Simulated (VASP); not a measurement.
Calculation: SCAN meta-GGA, VASP's PBE PAW potentials (set 64) (plane waves; VASP).

Input for VASP

File KPOINTS:
```
kpoints
0
gamma
 10 10 10
```

POSCAR:
```
YN
1
   -0.0000000000     2.4455050157     2.4455050157
    2.4455050157     0.0000000000     2.4455050157
    2.4455050157     2.4455050157    -0.0000000000
Y N
1 1
Direct
  0.0000000000   0.0000000000   0.0000000000
  0.5000000000   0.5000000000   0.5000000000
```

### INCAR
```
# general
SYSTEM =YN
PREC   =Accurate
ENCUT  =520
LREAL  =.False.
LASPH  =.True.   # aspherical one-centre terms

# electronic loop
EDIFF  =1E-7   # SCF stop (eV)
NELM   =100   # most electronic steps
ALGO   =Normal   # blocked Davidson
LMAXMIX=4
LMIXTAU=.True.

# smearing
ISMEAR =-5   # tetrahedra, Bloechl

# functional
METAGGA=SCAN

# ions
ISIF   =2   # forces and stress, cell fixed

# output
LWAVE  =.False.
LCHARG =.False.
LORBIT =11   # lm-projected
NEDOS  =601
```

KPOINTS_OPT:
```
k-points along high-symmetry lines
10
Line-mode
Reciprocal
  0.000000   0.000000   0.000000 ! GAMMA
  0.500000   0.000000   0.500000 ! X

  0.500000   0.000000   0.500000 ! X
  0.625000   0.250000   0.625000 ! U

  0.375000   0.375000   0.750000 ! K
  0.000000   0.000000   0.000000 ! GAMMA

  0.000000   0.000000   0.000000 ! GAMMA
  0.500000   0.500000   0.500000 ! L

  0.500000   0.500000   0.500000 ! L
  0.500000   0.250000   0.750000 ! W

  0.500000   0.250000   0.750000 ! W
  0.500000   0.000000   0.500000 ! X
```

POTCAR, in this order: Y_sv N (PBE.64 set). Program: vasp_std.

The run wrote:

File OSZICAR:
```
       N       E                     dE             d eps       ncg     rms          rms(c)
DAV:   1     0.315804495191E+02    0.31580E+02   -0.89395E+03  1128   0.136E+03
DAV:   2    -0.458939783269E+02   -0.77474E+02   -0.71915E+02  1464   0.262E+02
DAV:   3    -0.494436613877E+02   -0.35497E+01   -0.35174E+01  1516   0.498E+01
DAV:   4    -0.495716564235E+02   -0.12800E+00   -0.12791E+00  1456   0.862E+00
DAV:   5    -0.495747354746E+02   -0.30791E-02   -0.30788E-02  1452   0.110E+00    0.333E+01
DAV:   6    -0.402218398884E+02    0.93529E+01   -0.16369E+01  1396   0.348E+01    0.328E+01
DAV:   7    -0.411169596148E+02   -0.89512E+00   -0.16522E+00  1360   0.117E+01    0.213E+01
DAV:   8    -0.412407935594E+02   -0.12383E+00   -0.12029E+00  1468   0.113E+01    0.244E+00
DAV:   9    -0.408636596525E+02    0.37713E+00   -0.11152E+00  1456   0.103E+01    0.260E+00
DAV:  10    -0.411962594115E+02   -0.33260E+00   -0.17542E-01  1328   0.480E+00    0.495E-01
DAV:  11    -0.411897551601E+02    0.65043E-02   -0.66501E-03  1360   0.849E-01    0.375E-01
DAV:  12    -0.411659057187E+02    0.23849E-01   -0.11082E-02  1256   0.130E+00    0.569E-01
DAV:  13    -0.411847055044E+02   -0.18800E-01   -0.15938E-02  1180   0.134E+00    0.159E-01
DAV:  14    -0.411888395692E+02   -0.41341E-02   -0.80944E-03  1336   0.975E-01    0.243E-01
DAV:  15    -0.411891225601E+02   -0.28299E-03   -0.25427E-04  1520   0.151E-01    0.160E-01
DAV:  16    -0.411891880519E+02   -0.65492E-04   -0.38851E-05  1608   0.588E-02    0.132E-01
DAV:  17    -0.411888776216E+02    0.31043E-03   -0.12886E-04  1140   0.155E-01    0.418E-02
DAV:  18    -0.411892819302E+02   -0.40431E-03   -0.30375E-04  1128   0.270E-01    0.168E-02
DAV:  19    -0.411893486141E+02   -0.66684E-04   -0.29665E-05  1152   0.877E-02    0.121E-02
DAV:  20    -0.411893774029E+02   -0.28789E-04   -0.34989E-06  1332   0.290E-02    0.552E-03
DAV:  21    -0.411894069298E+02   -0.29527E-04   -0.15267E-06  1188   0.176E-02    0.379E-03
DAV:  22    -0.411894022860E+02    0.46438E-05   -0.21655E-07  1304   0.651E-03    0.244E-03
DAV:  23    -0.411894062501E+02   -0.39640E-05   -0.31117E-07  1204   0.419E-03    0.335E-03
DAV:  24    -0.411894031771E+02    0.30729E-05   -0.13098E-07   824   0.505E-03    0.158E-03
DAV:  25    -0.411894038108E+02   -0.63365E-06   -0.24508E-08   604   0.208E-03    0.972E-04
DAV:  26    -0.411894034681E+02    0.34269E-06   -0.10366E-08   600   0.107E-03    0.796E-04
DAV:  27    -0.411894019155E+02    0.15526E-05   -0.72901E-09   592   0.107E-03    0.162E-04
DAV:  28    -0.411894020700E+02   -0.15454E-06   -0.20890E-09   600   0.429E-04    0.688E-05
DAV:  29    -0.411894020430E+02    0.27017E-07   -0.55151E-10   596   0.221E-04
   1 F= -.41189402E+02 E0= -.41189402E+02  d E =0.000000E+00
       N       E                     dE             ncg
       N       E                     dE             ncg
```

**OUTCAR**
```
------------------------ aborting loop because EDIFF is reached ----------------------------------------
  FORCE on cell =-STRESS in cart. coord.  units (eV):
  Direction    XX          YY          ZZ          XY          YZ          ZX
  --------------------------------------------------------------------------------------
  Total       -0.0037146     -0.0037146     -0.0037146      0.0000000     -0.0000000     -0.0000000
  in kB       -0.2034643     -0.2034643     -0.2034643      0.0000000     -0.0000000     -0.0000000
  external PRESSURE =      -0.2034643 kB  Pullay stress =       0.0000000 kB
  volume of cell :       29.25
      direct lattice vectors                 reciprocal lattice vectors
     0.000000000  2.445505016  2.445505016    -0.204456747  0.204456747  0.204456747
     2.445505016  0.000000000  2.445505016     0.204456747 -0.204456747  0.204456747
     2.445505016  2.445505016  0.000000000     0.204456747  0.204456747 -0.204456747
 POSITION                                       TOTAL-FORCE (eV/Angst)
 -----------------------------------------------------------------------------------
      0.00000      0.00000      0.00000         0.000000     -0.000000     -0.000000
      2.44551      2.44551      2.44551        -0.000000      0.000000      0.000000
 -----------------------------------------------------------------------------------
    total drift:                                0.000000      0.000000      0.000000
  FREE ENERGIE OF THE ION-ELECTRON SYSTEM (eV)
  ---------------------------------------------------
  free  energy   TOTEN  =       -41.1894020430 eV

  energy  without entropy=      -41.1894020430  energy(sigma->0) =      -41.18940204

 total charge

# of ion       s       p       d       f       tot
--------------------------------------------------
    1        2.184   6.532   1.012   0.097   9.826
    2        1.252   2.455   0.000   0.000   3.707
--------------------------------------------------
tot          3.436   8.987   1.012   0.097  13.533
```
(Selected blocks of OUTCAR.)

### OUTCAR
```
 val. band max:        4.0006683219   @ k =   0.0000   0.0000   0.0000

 cond. band min:       4.5889423749   @ k =   0.5000   0.5000   0.0000


 Fermi energy:         4.0672612349

 k-point     1 :       0.0000    0.0000    0.0000
  band No.  band energies     occupation
      1     -38.2726      2.00000
      2     -17.1998      2.00000
      3     -17.1998      2.00000
      4     -17.1998      2.00000
      5      -9.7156      2.00000
      6       4.0007      2.00000
      7       4.0007      2.00000
      8       4.0007      2.00000
      9       7.5842      0.00000
     10       7.5842      0.00000
     11       7.5842      0.00000
     12       8.8390      0.00000

 k-point     2 :       0.1000    0.0000    0.0000
  band No.  band energies     occupation
      1     -38.2612      2.00000
      2     -17.3265      2.00000
      3     -17.2074      2.00000
      4     -17.2074      2.00000
      5      -9.5423      2.00000
      6       3.3994      2.00000
      7       3.6643      2.00000
      8       3.6643      2.00000
      9       7.6652      0.00000
     10       7.8332      0.00000
     11       7.8332      0.00000
     12       9.4048      0.00000

 k-point     3 :       0.2000    0.0000    0.0000
  band No.  band energies     occupation
      1     -38.2312      2.00000
      2     -17.6376      2.00000
      3     -17.2272      2.00000
      4     -17.2271      2.00000
      5      -9.1016      2.00000
      6       2.2061      2.00000
      7       2.9717      2.00000
      8       2.9717      2.00000
      9       7.9037      0.00000
     10       8.4990      0.00000
     11       8.4990      0.00000
     12      10.6273      0.00000

 k-point     4 :       0.3000    0.0000    0.0000
  band No.  band energies     occupation
      1     -38.1938      2.00000
      2     -17.9889      2.00000
      3     -17.2513      2.00000
      4     -17.2513      2.00000
      5      -8.5718      2.00000
      6       1.0567      2.00000
...
```

The compound is YN in the rock salt structure. It was relaxed first.
